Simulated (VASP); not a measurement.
An input for Quantum ESPRESSO's pw.x (written as the equivalent of a VASP run, and not itself run):

```
&CONTROL
  calculation = 'scf'
  pseudo_dir = './pseudo'
  outdir = './out'
  tprnfor = .true.
  tstress = .true.
/
&SYSTEM
  ibrav = 0
  nat = 2
  ntyp = 2
  ecutwfc = 60.3
  occupations = 'smearing'
  smearing = 'gaussian'
  degauss = 0.003675
  input_dft = 'pbe'
/
&ELECTRONS
  conv_thr = 7.3e-09
  electron_maxstep = 100
/
ATOMIC_SPECIES
  Tl 204.380 Tl.upf
  Br 79.904 Br.upf
CELL_PARAMETERS angstrom
     4.0457279   -0.0000000   -0.0000000
     0.0000000    4.0457279    0.0000000
    -0.0000000    0.0000000    4.0457279
ATOMIC_POSITIONS crystal
  Tl   0.0000000  0.0000000  0.0000000
  Br   0.5494349  0.5000000  0.5000000
K_POINTS automatic
  6 6 6 0 0 0
```

### Question
Translate this input to VASP (INCAR, KPOINTS, POSCAR, choice of POTCAR).

### Answer
One answer among several that fit: 
**INCAR**
```
ALGO = Normal
EDIFF = 1E-7
ENCUT = 480
GGA = PE
ISIF = 2
ISMEAR = 0
LASPH = .TRUE.
LCHARG = .FALSE.
LMAXMIX = 4
LREAL = .FALSE.
LWAVE = .FALSE.
NELM = 100
PREC = Accurate
SIGMA = 0.05
SYSTEM = TlBr
```

### KPOINTS
```
K-points
0
gamma
6 6 6
0 0 0
```

### POSCAR
```
TlBr
4.0457280
  0.9999999667   0.0000000000   0.0000000000
  0.0000000000   0.9999999667   0.0000000000
  0.0000000000   0.0000000000   0.9999999667
Tl Br
1 1
Cart
  0.0000000000   0.0000000000   0.0000000000
  0.5494348440   0.4999999834   0.4999999834
```

POTCAR, in this order: Tl_d Br (PBE.64 set). Program: vasp_std.

What does not carry over: the potentials are each code's own (VASP's PAW set, PseudoDojo norm-conserving files in pw.x), so ENCUT and ecutwfc are chosen apart and not converted; conv_thr bounds pw.x's estimated SCF error, while EDIFF bounds the energy change between steps.

The compound is TlBr in the CsCl type structure. This cell was strained or had an atom moved on purpose.
